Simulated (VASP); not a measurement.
All values below come from PBEsol GGA with spin-orbit coupling, VASP's PBE PAW potentials (set 64) (plane waves; VASP 6.6.1).

Input for VASP

**KPOINTS**
```
Automatic mesh
0
Gamma
6 6 6
0 0 0
```

### INCAR
```
LASPH  =  .True.   # aspherical one-centre terms
ISMEAR  =  0   # Gaussian
SIGMA  =  0.05
LMAXMIX  =  4   # l cut-off of mixed one-centre charges
ALGO  =  Normal   # blocked Davidson
LWAVE  =  .False.
MAGMOM  =  6*0
LSORBIT  =  .True.
LCHARG  =  .False.
ENCUT  =  400   # plane-wave cut-off (eV)
GGA_COMPAT  =  .False.
PREC  =  Accurate
EDIFF  =  1E-6
GGA  =  PS   # PBEsol
NELM  =  100   # most electronic steps
SYSTEM  =  SrTe
LREAL  =  .False.
```

File POSCAR:
```
SrTe
4.6772110
  0.0000000000   0.7071068514   0.7071068514
  0.7071068514   0.0000000000   0.7071068514
  0.7071068514   0.7071068514   0.0000000000
Sr Te
1 1
Cart
  0.0000000000   0.0000000000   0.0000000000
  0.7071068514   0.7071068514   0.7071068514
```

**KPOINTS_OPT**
```
k-points along high-symmetry lines
8
Line-mode
Reciprocal
  0.000000   0.000000   0.000000 ! GAMMA
  0.500000   0.000000   0.500000 ! X

  0.500000   0.000000   0.500000 ! X
  0.625000   0.250000   0.625000 ! U

  0.375000   0.375000   0.750000 ! K
  0.000000   0.000000   0.000000 ! GAMMA

  0.000000   0.000000   0.000000 ! GAMMA
  0.500000   0.500000   0.500000 ! L

  0.500000   0.500000   0.500000 ! L
  0.500000   0.250000   0.750000 ! W

  0.500000   0.250000   0.750000 ! W
  0.500000   0.000000   0.500000 ! X
```

POTCAR, in this order: Sr_sv Te (PBE.64 set). Program: vasp_ncl.

The resulting files:

File OSZICAR:
```
       N       E                     dE             d eps       ncg     rms          rms(c)
DAV:   1     0.751609115811E+02    0.75161E+02   -0.59771E+03   768   0.941E+02
DAV:   2    -0.335012149351E+01   -0.78511E+02   -0.74219E+02   936   0.213E+02
DAV:   3    -0.887365900767E+01   -0.55235E+01   -0.54940E+01  1248   0.477E+01
DAV:   4    -0.912155295843E+01   -0.24789E+00   -0.24746E+00  1152   0.875E+00
DAV:   5    -0.912559064833E+01   -0.40377E-02   -0.40375E-02  1072   0.103E+00    0.242E+01
DAV:   6    -0.902018979216E+01    0.10540E+00   -0.17535E-01   952   0.245E+00    0.147E+01
DAV:   7    -0.900762225909E+01    0.12568E-01   -0.62014E-02  1064   0.157E+00    0.870E+00
DAV:   8    -0.901100143369E+01   -0.33792E-02   -0.29732E-02  1136   0.136E+00    0.377E-01
DAV:   9    -0.901030557626E+01    0.69586E-03   -0.71870E-03  1104   0.405E-01    0.172E-01
DAV:  10    -0.901043806624E+01   -0.13249E-03   -0.38055E-04  1136   0.113E-01    0.929E-02
DAV:  11    -0.901049557131E+01   -0.57505E-04   -0.42556E-05   992   0.535E-02    0.237E-02
DAV:  12    -0.901050175617E+01   -0.61849E-05   -0.57227E-06   920   0.147E-02    0.116E-02
DAV:  13    -0.901050333525E+01   -0.15791E-05   -0.15490E-06   800   0.992E-03    0.905E-03
DAV:  14    -0.901050324145E+01    0.93802E-07   -0.21271E-07   672   0.328E-03
   1 F= -.90105032E+01 E0= -.90105032E+01  d E =-.111314E-20  mag=    -0.0000    -0.0000     0.0000
       N       E                     dE             ncg
       N       E                     dE             ncg
       N       E                     dE             ncg
```

### OUTCAR
```
------------------------ aborting loop because EDIFF is reached ----------------------------------------
  FORCE on cell =-STRESS in cart. coord.  units (eV):
  Direction    XX          YY          ZZ          XY          YZ          ZX
  --------------------------------------------------------------------------------------
  Total        0.0063193      0.0063193      0.0063193      0.0000000     -0.0000000     -0.0000000
  in kB        0.1399373      0.1399373      0.1399373      0.0000000     -0.0000000     -0.0000000
  external PRESSURE =       0.1399373 kB  Pullay stress =       0.0000000 kB
  volume of cell :       72.35
      direct lattice vectors                 reciprocal lattice vectors
     0.000000000  3.307287943  3.307287943    -0.151181273  0.151181273  0.151181273
     3.307287943  0.000000000  3.307287943     0.151181273 -0.151181273  0.151181273
     3.307287943  3.307287943  0.000000000     0.151181273  0.151181273 -0.151181273
 POSITION                                       TOTAL-FORCE (eV/Angst)
 -----------------------------------------------------------------------------------
      0.00000      0.00000      0.00000         0.000000      0.000000     -0.000000
      3.30729      3.30729      3.30729        -0.000000     -0.000000      0.000000
 -----------------------------------------------------------------------------------
    total drift:                                0.000000     -0.000000     -0.000000
  FREE ENERGIE OF THE ION-ELECTRON SYSTEM (eV)
  ---------------------------------------------------
  free  energy   TOTEN  =        -9.0105032415 eV

  energy  without entropy=       -9.0105032415  energy(sigma->0) =       -9.01050324

 Ion:    1  E_soc:     -0.1780172

 Ion:    2  E_soc:     -0.1828997
```
(Selected blocks of OUTCAR.)

The compound is SrTe in the rock salt structure. It was relaxed first.
